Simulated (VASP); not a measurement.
```yaml
crystal:
  lattice:
    - [1.50317, -2.60356, 0.00000]
    - [1.50317, 2.60356, 0.00000]
    - [0.00000, 0.00000, 3.29822]
  atoms:
    - { symbol: Al, position: [0.00000, 0.00000, 0.00000] }
    - { symbol: B, position: [0.33333, 0.66667, 0.50000] }
    - { symbol: B, position: [0.66667, 0.33333, 0.50000] }
```

The numbers are results of PW91 GGA, VASP's PBE PAW potentials (set 64) (plane waves; VASP), not measurements. Run with 520 eV cut-off, Gaussian smearing of 0.050 eV, potentials Al B.

Give the energies of bands 2 to 7 at the high-symmetry points, in eV from the Fermi level.

```tsv
band	Γ	M	K	A	L	H
2	-5.32	-11.08	-9.95	-11.34	-9.60	-8.41
3	-1.63	-4.66	-9.31	-1.01	-6.91	-8.10
4	-1.63	-1.54	0.15	-1.01	-5.12	-5.22
5	-0.87	0.91	0.15	4.51	-4.00	-5.22
6	3.39	1.36	4.04	4.51	3.65	-1.71
7	3.39	3.10	4.04	6.42	4.72	8.84
```

It has no gap at this level: it comes out as a metal or semimetal.

The compound is AlB2 in the AlB2 type structure. It was relaxed first. The electron count is odd and the run is not spin-polarised, which forces a metal.
